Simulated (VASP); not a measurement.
# Si23O48 (a cell with a defect) in VASP: single point with PBEsol

Aim: the single point of Si23O48 (a cell with a defect) with PBEsol.

Everything below comes from runs of VASP 6.6.1. Logs are shortened: lines on timing, memory, paths and dates and some standing lists are left out, and cuts for length are marked.

## (1) The cell of the first run

The cell holds a defect, 71 atoms: a = 9.902 Å, b = 9.902 Å, c = 10.886 Å, α = 90.00°, β = 90.00°, γ = 120.00°.

## (2) Single point, PBEsol

The input, INCAR:

```
SYSTEM = Si23O48
ALGO = Normal
EDIFF = 1E-6
ENCUT = 520
GGA = PS
ISIF = 2
ISMEAR = -1
ISYM = 0
LASPH = .TRUE.
LCHARG = .FALSE.
LREAL = Auto
LWAVE = .FALSE.
NBANDS = 231
NELECT = 384.0
NELM = 80
PREC = Accurate
SIGMA = 0.05
```

The input, KPOINTS:

```
Automatic mesh
0
Gamma
  1 1 1
  0.25 0.25 0.25
```

The input, POSCAR:

```
Si23O48
1.0
    9.9016390000      0.0000000000      0.0000000000
   -4.9508190000      8.5750710000      0.0000000000
    0.0000000000      0.0000000000     10.8858800000
Si O
23 48
Direct
    0.2479290000      0.0167830000      0.1857150000
    0.2133670000      0.0238630000      0.6756330000
    0.2233070000      0.4919900000      0.1698730000
    0.2429630000      0.5304280000      0.6488950000
    0.7262540000      0.9890170000      0.1745350000
    0.7391680000      0.9971390000      0.6683280000
    0.7388830000      0.4893500000      0.1632300000
    0.7377510000      0.4732680000      0.6498870000
    0.0237990000      0.2133470000      0.3244350000
    0.0161800000      0.2483150000      0.8150380000
    0.9968950000      0.7394960000      0.3320890000
    0.9891180000      0.7263620000      0.8258160000
    0.5304180000      0.2432640000      0.3517660000
    0.4918180000      0.2234300000      0.8304960000
    0.4731840000      0.7376170000      0.3503460000
    0.4891120000      0.7393540000      0.8373760000
    0.2762190000      0.2764490000      0.0000610000
    0.2554470000      0.7654490000      0.0080790000
    0.2540930000      0.7918780000      0.5151990000
    0.7648560000      0.2553690000      0.9926590000
    0.7918900000      0.2542380000      0.4849930000
    0.7485830000      0.7487360000      0.0001100000
    0.7422680000      0.7424020000      0.5003150000
    0.2274600000      0.1340770000      0.0939800000
    0.1774240000      0.1586490000      0.6654870000
    0.1872090000      0.6140920000      0.0970480000
    0.2033070000      0.6771260000      0.6340380000
    0.7162500000      0.1254430000      0.0995440000
    0.7117380000      0.1213850000      0.5931880000
    0.6968150000      0.6134410000      0.1023240000
    0.7038580000      0.6065950000      0.5981620000
    0.3840820000      0.0839950000      0.2873690000
    0.3516910000      0.0592230000      0.7823060000
    0.3418750000      0.5865440000      0.2792780000
    0.3576490000      0.5843080000      0.7736970000
    0.8592100000      0.0583670000      0.2764400000
    0.8777520000      0.0794630000      0.7674710000
    0.8819370000      0.5789700000      0.2595370000
    0.8655540000      0.5612050000      0.7635030000
    0.5208450000      0.3175000000      0.4740480000
    0.4331700000      0.3111710000      0.9263760000
    0.4157490000      0.8253350000      0.4460340000
    0.4188090000      0.7982270000      0.9464000000
    0.9558600000      0.2699410000      0.4426830000
    0.9192000000      0.2953070000      0.9158720000
    0.8978430000      0.7809570000      0.4258440000
    0.9042110000      0.7762510000      0.9316410000
    0.1586800000      0.1774140000      0.3341080000
    0.1338870000      0.2275150000      0.9060210000
    0.1212460000      0.7119730000      0.4070000000
    0.1255730000      0.7166220000      0.9010620000
    0.6771610000      0.2035740000      0.3661150000
    0.6135310000      0.1870540000      0.9036900000
    0.6065950000      0.7040200000      0.4023530000
    0.6132260000      0.6970610000      0.8979790000
    0.0590360000      0.3517290000      0.2178430000
    0.0835240000      0.3842800000      0.7132840000
    0.0789370000      0.8782120000      0.2330110000
    0.0584850000      0.8593260000      0.7239100000
    0.5838160000      0.3582450000      0.2271330000
    0.5870420000      0.3419580000      0.7213020000
    0.5610600000      0.8653340000      0.2367420000
    0.5786310000      0.8822430000      0.7408910000
    0.3108180000      0.4333480000      0.0737040000
    0.3173120000      0.5202930000      0.5268650000
    0.2950460000      0.9194990000      0.0850800000
    0.2701160000      0.9559780000      0.5574750000
    0.7975350000      0.4186230000      0.0543930000
    0.8256510000      0.4160260000      0.5541860000
    0.7763920000      0.9044820000      0.0685750000
    0.7807600000      0.8979060000      0.5748640000
```

Potentials or basis: VASP PAW PBE potentials, release 64 (Si, O).

The run is started by

```bash
cat potpaw_PBE.64/Si/POTCAR potpaw_PBE.64/O/POTCAR > POTCAR
mpirun -np 1 vasp_std > vasp.out
```

OUTCAR:

```text
SYSTEM = Si23O48
   EDIFF = 1E-6
   ENCUT = 520
   GGA = PS
   ISIF = 2
   ISMEAR = -1
   ISYM = 0
   LASPH = .TRUE.
   LREAL = Auto
   NELECT = 384.0
   NELM = 80
   PREC = Accurate

 ion  position               nearest neighbor table
   1  0.248  0.017  0.186-  32 1.61  24 1.62  58 1.63  66 1.67  11 3.07  13 3.14
   2  0.213  0.024  0.676-  25 1.55  59 1.67  67 1.67  33 1.69  14 2.98  19 3.07  12 3.12
   3  0.223  0.492  0.170-  34 1.60  56 1.61  26 1.63  64 1.64   9 2.98  17 3.06  18 3.11  15 3.14

   4  0.243  0.530  0.649-  65 1.55  57 1.67  35 1.68  27 1.69  19 2.92  16 3.06  10 3.14
   5  0.726  0.989  0.175-  36 1.59  62 1.62  28 1.62  70 1.64   9 3.12  22 3.14  15 3.15
   6  0.739  0.997  0.668-  71 1.60  29 1.61  37 1.61  63 1.62  21 3.07  10 3.07  16 3.12  23 3.13

   7  0.739  0.489  0.163-  60 1.59  30 1.62  38 1.62  68 1.62  13 3.06  20 3.08  22 3.08  11 3.12

   8  0.738  0.473  0.650-  61 1.61  31 1.62  69 1.63  39 1.67  21 3.06  23 3.10  14 3.15  12 3.15

   9  0.024  0.213  0.324-  48 1.55  36 1.67  44 1.67  56 1.69   3 2.98  21 3.07   5 3.12
  10  0.016  0.248  0.815-  57 1.61  49 1.62  37 1.63  45 1.67   6 3.07   4 3.14
  11  0.997  0.739  0.332-  46 1.60  50 1.61  58 1.61  38 1.62  19 3.07   1 3.07   7 3.12  23 3.13

  12  0.989  0.726  0.826-  59 1.59  39 1.62  51 1.62  47 1.64   2 3.12  22 3.14   8 3.15
  13  0.530  0.243  0.352-  40 1.55  32 1.67  60 1.68  52 1.69  21 2.92   7 3.06   1 3.14
  14  0.492  0.223  0.830-  61 1.60  33 1.61  53 1.63  41 1.64   2 2.98  17 3.06  20 3.11   8 3.15
[... 41 lines left out ...]
  49  0.134  0.228  0.906-  17 1.61  10 1.62
  50  0.121  0.712  0.407-  11 1.61  19 1.64
  51  0.126  0.717  0.901-  18 1.62  12 1.62
  52  0.677  0.204  0.366-  21 1.63  13 1.69
  53  0.614  0.187  0.904-  20 1.62  14 1.63
  54  0.607  0.704  0.402-  23 1.60  15 1.62
[... 8 lines left out ...]
  63  0.579  0.882  0.741-  16 1.62   6 1.62
  64  0.311  0.433  0.074-  17 1.63   3 1.64
  65  0.317  0.520  0.527-   4 1.55
  66  0.295  0.919  0.085-  18 1.61   1 1.67
  67  0.270  0.956  0.557-  19 1.62   2 1.67
  68  0.798  0.419  0.054-   7 1.62  20 1.63
  69  0.826  0.416  0.554-   8 1.63  21 1.65
  70  0.776  0.904  0.069-  22 1.61   5 1.64
  71  0.781  0.898  0.575-   6 1.60  23 1.61

IMPORTANT INFORMATION: All symmetrisations will be switched off!
NOSYMM: (Re-)initialisation of all symmetry stuff for point group C_1.

----------------------------------------------------------------------------------------

                                     Primitive cell

  volume of cell :     924.2902

  direct lattice vectors                    reciprocal lattice vectors
     9.901639000  0.000000000  0.000000000     0.100993381  0.058308549  0.000000000
    -4.950819000  8.575071000  0.000000000     0.000000000  0.116617110  0.000000000
     0.000000000  0.000000000 10.885880000     0.000000000  0.000000000  0.091862119

  length of vectors
     9.901639000  9.901638825 10.885880000     0.116617108  0.116617110  0.091862119

  position of ions in fractional coordinates (direct lattice)
     0.247929000  0.016783000  0.185715000
     0.213367000  0.023863000  0.675633000
     0.223307000  0.491990000  0.169873000
     0.242963000  0.530428000  0.648895000
     0.726254000  0.989017000  0.174535000
     0.739168000  0.997139000  0.668328000
[... 63 lines left out ...]
     0.776392000  0.904482000  0.068575000
     0.780760000  0.897906000  0.574864000

  ion indices of the primitive-cell ions
   primitive index   ion index
                 1           1
                 2           2
                 3           3
                 4           4
                 5           5
                 6           6
[... 63 lines left out ...]
                70          70
                71          71

----------------------------------------------------------------------------------------

 KPOINTS: Automatic mesh

Automatic generation of k-mesh.
 Grid dimensions read from file:
 generate k-points for:    1    1    1

 Generating k-lattice:

  Cartesian coordinates                     Fractional coordinates (reciprocal lattice)
     0.100993381  0.058308549  0.000000000     1.000000000 -0.000000000  0.000000000
     0.000000000  0.116617110  0.000000000     0.000000000  1.000000000  0.000000000
     0.000000000  0.000000000  0.091862119     0.000000000  0.000000000  1.000000000

  Length of vectors
     0.116617108  0.116617110  0.091862119

  Shift w.r.t. Gamma in fractional coordinates (k-lattice)
     0.250000000  0.250000000  0.250000000

 Subroutine IBZKPT returns following result:
 ===========================================

 Found      6 irreducible k-points:

 Following reciprocal coordinates:
            Coordinates               Weight
  0.250000  0.250000  0.250000      2.000000
 -0.250000  0.500000  0.250000      2.000000
  0.500000  0.250000  0.250000      2.000000
 -0.250000 -0.250000  0.250000      2.000000
  0.250000  0.500000  0.250000      2.000000
  0.500000 -0.250000  0.250000      2.000000
   k-points           NKPTS =      6   k-points in BZ     NKDIM =      6   number of bands    NBANDS=    231
   number of dos      NEDOS =    301   number of ions     NIONS =     71
   total plane-waves  NPLWV = 537600
   dimension x,y,z NGX =    80 NGY =   80 NGZ =   84
   dimension x,y,z NGXF=   160 NGYF=  160 NGZF=  168
   ions per type =              23  48
   NGX,Y,Z   is equivalent  to a cutoff of  13.43, 13.43, 12.83 a.u.
   NGXF,Y,Z  is equivalent  to a cutoff of  26.86, 26.86, 25.66 a.u.
 SYSTEM =  Si23O48
   PREC   = accura    normal or accurate (medium, high low for compatibility)
   ISTART =      0    job   : 0-new  1-cont  2-samecut
   ICHARG =      2    charge: 1-file 2-atom 10-const
   ISPIN  =      1    spin polarized calculation?
   LNONCOLLINEAR =      F non collinear calculations
   LSORBIT =      F    spin-orbit coupling
   LASPH  =      T    aspherical Exc in radial PAW
   ENCUT  =  520.0 eV  38.22 Ry    6.18 a.u.  18.41 18.41 20.24*2*pi/ulx,y,z
   NELM   =     80;   NELMIN=  2; NELMDL= -5     # of ELM steps
   EDIFF  = 0.1E-05   stopping-criterion for ELM
   LREAL  =      T    real-space projection
   EDIFFG = 0.1E-04   stopping-criterion for IOM
   NSW    =      0    number of steps for IOM
   IBRION =     -1    ionic relax: 0-MD 1-quasi-New 2-CG
   NFREE  =      0    steps in history (QN), initial steepest desc. (CG)
   ISIF   =      2    stress and relaxation
   ISYM   =      0    0-nonsym 1-usesym 2-fastsym
   POTIM  = 0.5000    time-step for ionic-motion
   TEBEG  =    0.0;   TEEND  =   0.0 temperature during run
   PSTRESS=    0.0 pullay stress
   NELECT =     384.0000    total number of electrons
   NUPDOWN=      -1.0000    fix difference up-down
   EMIN   =  10.00;   EMAX   =-10.00  energy-range for DOS
   EFERMI =   0.00;   METHOD = LEGACY
   ISMEAR =    -1;   SIGMA  =   0.05  broadening in eV -4-tet -1-fermi 0-gaus
   EFERMI_NEDOS =   21; number of points for ismear=-14 and -15
   IALGO  =     38    algorithm
   IMIX   =      4    mixing-type and parameters
     AMIX     =   0.40;   BMIX     =  1.00
     AMIX_MAG =   1.60;   BMIX_MAG =  1.00
  volume/ion in A,a.u.               =      13.02        87.85
  Fermi-wavevector in a.u.,A,eV,Ry     =   1.221563  2.308419 20.302826  1.492216
  Thomas-Fermi vector in A             =   2.356741
   LORBIT       =      0    0 simple, 1 ext, 2 COOP (PROOUT), +10 PAW based schemes
   GGA     = PS    functional components
   LHFCALC =     F    Hartree Fock is set to
   AEXX    =    0.0000 exact exchange contribution
   IVDW    =     0    specifies the selected vdW correction
   LEPSILON=     F    determine dielectric tensor
   LRPA    =     F    only Hartree local field effects (RPA)
 non-spin polarized calculation
  energy-cutoff  :      520.00
  volume of cell :      924.29
 maximum number of plane-waves:     24895
 NGX is ok and might be reduce to    80
   NGX = 37   NGY = 37   NGZ = 41

 number of electron     383.9999977 magnetization

 Free energy of the ion-electron system (eV)
  ---------------------------------------------------
  ext. energy  EPLUGINS =         0.00000000
  ---------------------------------------------------
  free energy    TOTEN  =      -560.55878450 eV

  energy without entropy =     -560.55878450  energy(sigma->0) =     -560.55878450

 E-fermi :   4.0422     XC(G=0):  -9.3468

 val. band max:        2.7772467553   @ k =   0.2500   0.2500   0.2500
 cond. band min:       6.9689245718   @ k =   0.2500   0.5000   0.2500
 fundamental gap:      4.1916778165
 Fermi energy:         4.0422315483

 k-point     1 :       0.2500    0.2500    0.2500
  band No.  band energies     occupation
      1     -18.8510      2.00000
      2     -18.6740      2.00000
      3     -18.5932      2.00000
      4     -18.5575      2.00000
      5     -18.4102      2.00000
      6     -18.3198      2.00000
[... 1231 lines left out ...]
    203       9.1572      0.00000
    204       9.3054      0.00000
 [bands above 204 left out]

------------------------ aborting loop because EDIFF is reached ----------------------------------------

  FORCE on cell =-STRESS in cart. coord.  units (eV):
  Direction    XX          YY          ZZ          XY          YZ          ZX
  --------------------------------------------------------------------------------------
  -------------------------------------------------------------------------------------
  Total       33.7916212     32.9560473     29.9703923     -0.8081045     -2.3491887      4.0017813
  in kB       58.5748594     57.1264642     51.9510889     -1.4007795     -4.0721159      6.9367426
  external PRESSURE =      55.8841375 kB  Pullay stress =       0.0000000 kB

 VOLUME and BASIS-vectors are now :
 -----------------------------------------------------------------------------
  energy-cutoff  :      520.00
  volume of cell :      924.29
      direct lattice vectors                 reciprocal lattice vectors
     9.901639000  0.000000000  0.000000000     0.100993381  0.058308549  0.000000000
    -4.950819000  8.575071000  0.000000000     0.000000000  0.116617110  0.000000000
     0.000000000  0.000000000 10.885880000     0.000000000  0.000000000  0.091862119

 POSITION                                       TOTAL-FORCE (eV/Angst)
 -----------------------------------------------------------------------------------
      2.37181      0.14392      2.02167        -0.033152      0.008366     -0.010611
      1.99454      0.20463      7.35486         0.086209     -0.115979     -0.017512
     -0.22465      4.21885      1.84922         0.017162      0.022341     -0.011299
     -0.22032      4.54846      7.06379        -0.096312     -0.052470      0.159028
      2.29466      8.48089      1.89997        -0.043013     -0.013058     -0.030757
      2.38232      8.55054      7.27534        -0.011374     -0.014374      0.005318
[... 63 lines left out ...]
      3.20963      7.75600      0.74650        -0.016670      0.024586      0.013643
      3.28543      7.69961      6.25790        -0.005601      0.001940     -0.005935
 -----------------------------------------------------------------------------------
    total drift:                                0.008742      0.017868     -0.000993

  FREE ENERGIE OF THE ION-ELECTRON SYSTEM (eV)
  ---------------------------------------------------
  free  energy   TOTEN  =      -560.5587845033 eV

  energy  without entropy=     -560.5587845033  energy(sigma->0) =     -560.55878450
```

Wall time 89 min (1 thread of Intel Xeon Platinum 8259CL at 2.50GHz (Skylake/Cascade Lake), shared host); peak memory 1.5 GiB.

Results:

```yaml
Free_energy: -560.5588 eV
Largest_force: 0.247 eV/Å
```

Forces in eV/Å, atoms in the order of the input:
```
Si  -0.033  0.008 -0.011
Si   0.086 -0.116 -0.018
Si   0.017  0.022 -0.011
Si  -0.096 -0.052  0.159
Si  -0.043 -0.013 -0.031
Si  -0.011 -0.014  0.005
Si   0.018  0.021 -0.018
Si  -0.023 -0.014  0.003
Si  -0.148  0.018  0.024
Si   0.027 -0.029  0.005
Si  -0.002 -0.018 -0.003
Si   0.009 -0.042  0.024
Si  -0.003 -0.109 -0.166
Si   0.022  0.019  0.001
Si   0.006 -0.022  0.010
Si   0.010  0.021  0.014
Si   0.007  0.003 -0.007
Si  -0.005  0.006 -0.012
Si   0.017  0.024 -0.039
Si   0.006  0.006  0.009
Si   0.008  0.032  0.047
Si   0.004 -0.007  0.000
Si   0.009  0.005  0.004
O   -0.006  0.004  0.002
O   -0.168  0.181 -0.003
O   -0.011 -0.009  0.004
O   -0.019 -0.028  0.061
O   -0.004  0.008 -0.001
O   -0.026  0.025 -0.014
O   -0.018  0.013  0.005
O   -0.005  0.008  0.012
O    0.045  0.025  0.043
O   -0.020 -0.074 -0.010
O   -0.009 -0.008 -0.004
O   -0.022 -0.063 -0.028
O    0.043  0.027  0.047
O    0.016 -0.008  0.028
O    0.005 -0.010  0.002
O    0.001 -0.018  0.002
O   -0.056  0.099  0.207
O    0.017  0.013  0.008
O    0.011  0.016  0.014
O    0.017  0.004  0.010
O    0.063  0.004 -0.020
O    0.033  0.000 -0.015
O    0.004  0.001  0.006
O    0.028  0.002 -0.011
O    0.241 -0.053  0.005
O   -0.001  0.000  0.007
O    0.033 -0.013  0.003
O    0.008  0.002  0.004
O   -0.017 -0.027 -0.062
O    0.005 -0.012 -0.004
O    0.001 -0.004 -0.018
O    0.012 -0.005 -0.008
O   -0.057 -0.059  0.020
O    0.002  0.055 -0.042
O   -0.010  0.007 -0.023
O    0.006  0.053 -0.050
O   -0.041 -0.055  0.030
O   -0.004 -0.010 -0.003
O   -0.014 -0.013 -0.004
O   -0.016 -0.003  0.002
O   -0.004  0.033  0.001
O    0.112  0.006 -0.203
O   -0.017  0.033  0.015
O   -0.024  0.045  0.018
O   -0.006  0.021 -0.012
O    0.015  0.009 -0.020
O   -0.017  0.025  0.014
O   -0.006  0.002 -0.006
```

Caveat: the k points lie up to 0.73 Å⁻¹ apart; the cell carries a net charge on a neutralising background, which shifts energy and pressure; the cell is charged against a uniform background, so pressure and absolute levels hang on convention; the PAW data sets were made with another functional, which shifts forces and pressure a little.
